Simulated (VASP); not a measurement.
Computed with PBE GGA, VASP's PBE PAW potentials (set 64) (plane waves; VASP).

A VASP calculation is set up with these files.

**INCAR**
```
ALGO = Normal
DIPOL = 0.5 0.5 0.5
EDIFF = 1E-6
ENCUT = 400
GGA = PE
IDIPOL = 3
ISMEAR = 1
ISPIN = 2
LASPH = .TRUE.
LCHARG = .FALSE.
LDIPOL = .TRUE.
LMAXMIX = 4
LORBIT = 11
LREAL = .FALSE.
LVHAR = .TRUE.
LWAVE = .FALSE.
MAGMOM = 8*0.8
NELM = 100
NELMIN = 4
PREC = Normal
SIGMA = 0.1
SYSTEM = Ni(100) slab
```

File POSCAR:
```
Ni(100) slab
1
    2.4861497873     0.0000000000     0.0000000000
    0.0000000000     2.4861497873     0.0000000000
    0.0000000000     0.0000000000    29.0465130858
Ni
8
Direct
  1.0000000000   0.5000000000   0.2894464657
  0.5000000000   0.0000000000   0.3477917917
  0.0000000000   0.5000000000   0.4089159301
  0.5000000000   0.0000000000   0.4696569412
  0.0000000000   0.5000000000   0.5303430588
  0.5000000000   0.0000000000   0.5910840699
  0.0000000000   0.5000000000   0.6522082083
  0.5000000000   0.0000000000   0.7105535343
```

**KPOINTS**
```
Automatic mesh
0
Gamma
11 11 1
0 0 0
```

POTCAR, in this order: Ni (PBE.64 set). Program: vasp_std. Read from the step before: WAVECAR.

### Question
Estimate the energy per atom (σ→0), cell moment, band gap (on the k-mesh).

### Answer

The energy per atom (σ→0) comes out as -5.257 eV/atom. The cell moment is 5.27 μB and the band gap (on the k-mesh) comes out as none (metal, semimetal or under 0.01 eV).

File OSZICAR:
```
...
DAV:   2    -0.421665715565E+02   -0.10662E+00   -0.23378E-01  5135   0.102E+01    0.565E+00
DAV:   3    -0.420723394138E+02    0.94232E-01   -0.21207E-01  4927   0.993E+00    0.242E+00
DAV:   4    -0.420599432402E+02    0.12396E-01   -0.68111E-02  5174   0.360E+00    0.721E-01
DAV:   5    -0.420587363837E+02    0.12069E-02   -0.61535E-03  5349   0.131E+00    0.222E-01
DAV:   6    -0.420586808969E+02    0.55487E-04   -0.75937E-04  4847   0.364E-01    0.458E-02
DAV:   7    -0.420586983510E+02   -0.17454E-04   -0.10544E-04  4368   0.108E-01    0.317E-02
DAV:   8    -0.420586993465E+02   -0.99545E-06   -0.94708E-06  4562   0.397E-02
   1 F= -.42058699E+02 E0= -.42059235E+02  d E =0.160556E-02  mag=     5.2697
```

The cell is a thin slab with vacuum, built from Ni (fcc): (100) face.
